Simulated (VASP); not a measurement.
## PbSe in VASP 6.6.1, relaxation

INCAR

```
ENCUT = 600
NELM = 51
LASPH = .TRUE.
EDIFFG = -5E-3
SIGMA = 3
LWAVE = .FALSE.
PREC = Accurate
ISMEAR = 1
LREAL = .FALSE.
IBRION = 2
NSW = 30
EDIFF = 1E-7
GGA = CA
ISIF = 3
LCHARG = .FALSE.
NBANDS = 17
```

KPOINTS

```
KPOINTS created by Atomic Simulation Environment
0
Gamma
6 6 6
0 0 0
```

POSCAR

```
Pb Se
 1.0000000000000000
     0.0000000000000000    3.4487878666993081    3.4487878666993081
     3.4487878666993081   -0.0000000000000000    3.4487878666993081
     3.4487878666993081    3.4487878666993081   -0.0000000000000000
 Pb  Se
   1   1
Cartesian
 -0.0000000000000000 -0.0000000000000000 -0.0000000000000000
  1.7243939333496539  1.7243939333496539  1.7243939333496539
```

The recommended LDA PAW datasets give the neutral cell 20 valence electrons.

Command

```
mpirun -np 1 vasp_std
```

OSZICAR

```
N       E                     dE             d eps       ncg     rms          rms(c)
DAV:   1     0.163770283026E+03    0.16377E+03   -0.96282E+03   544   0.120E+03
DAV:   2     0.549216893451E+01   -0.15828E+03   -0.15296E+03   579   0.298E+02
DAV:   3    -0.815427374211E+01   -0.13646E+02   -0.13500E+02   672   0.946E+01
DAV:   4    -0.854041314619E+01   -0.38614E+00   -0.38586E+00   639   0.191E+01
DAV:   5    -0.855458556074E+01   -0.14172E-01   -0.14174E-01   765   0.349E+00    0.296E+00
DAV:   6    -0.824211424731E+01    0.31247E+00   -0.93325E-01   806   0.598E+00    0.182E+00
DAV:   7    -0.823833820615E+01    0.37760E-02   -0.58886E-02   598   0.121E+00    0.906E-01
DAV:   8    -0.823479918775E+01    0.35390E-02   -0.67670E-03   660   0.795E-01    0.853E-02
DAV:   9    -0.823461425903E+01    0.18493E-03   -0.10951E-03   803   0.249E-01    0.616E-02
DAV:  10    -0.823465917517E+01   -0.44916E-04   -0.10091E-04   584   0.778E-02    0.111E-02
...
DAV:  10    -0.836664521458E+01   -0.21383E-07   -0.39068E-08   491   0.154E-03
   2 F= -.83666452E+01 E0= -.85747022E+01  d E =-.131983E+00
       N       E                     dE             d eps       ncg     rms          rms(c)
DAV:   1    -0.836839144851E+01   -0.17463E-02   -0.48573E-02   691   0.352E+00    0.216E-01
DAV:   2    -0.836695363710E+01    0.14378E-02   -0.28965E-03   692   0.891E-01    0.763E-02
DAV:   3    -0.836672578484E+01    0.22785E-03   -0.92908E-04   684   0.477E-01    0.118E-02
DAV:   4    -0.836672589863E+01   -0.11378E-06   -0.24791E-05   564   0.427E-02    0.504E-03
DAV:   5    -0.836672578387E+01    0.11475E-06   -0.26035E-06   723   0.176E-02    0.182E-03
DAV:   6    -0.836672574838E+01    0.35498E-07   -0.20626E-07   474   0.563E-03
   3 F= -.83667257E+01 E0= -.85744871E+01  d E =-.132064E+00
```

Standard output (part)

```
POSCAR found type information on POSCAR PbSe
 POSCAR found :  2 types and       2 ions
 LDA part: xc-table for (Slater(with rela. corr.)+CA(PZ))
 , standard interpolation
 POSCAR, INCAR and KPOINTS ok, starting setup
 WAVECAR not read
 entering main loop
 curvature:   0.00 expect dE= 0.000E+00 dE for cont linesearch  0.000E+00
 search vector abs. value=  0.246E+00
 bond charge predicted
 trial-energy change:   -0.131983  1 .order   -0.119402   -0.245675    0.006871
 bond charge predicted
 curvature:  -0.46 expect dE=-0.156E-06 dE for cont linesearch -0.156E-06
 search vector abs. value=  0.337E-06
 reached required accuracy - stopping structural energy minimisation
```

It converged. Results: relaxed cell vector lengths 4.665, 4.665, 4.665 Å; relaxed cell volume 71.79 Å³.

| ionic step | ΔE (meV/atom) | volume (Å³) | largest force (eV/Å) | pressure (GPa) | electronic steps |
| --- | --- | --- | --- | --- | --- |
| 1 | 0.0 | 82.04 | 0.000 | -3.60 | 13 |
| 2 | -66.0 | 71.58 | 0.000 | 0.12 | 10 |
| 3 | -66.0 | 71.79 | 0.000 | 0.00 | 6 |

**Question.** Why shouldn't this run be trusted?

**Answer.** Smearing far too wide. On sound settings the LDA relaxation ends at 75.72 Å³.

Time and hardware: the VASP run behind this (2 atoms in its input) took 26 s of wall time on one MPI rank of Intel Xeon 6975P-C. The host was shared with other jobs.
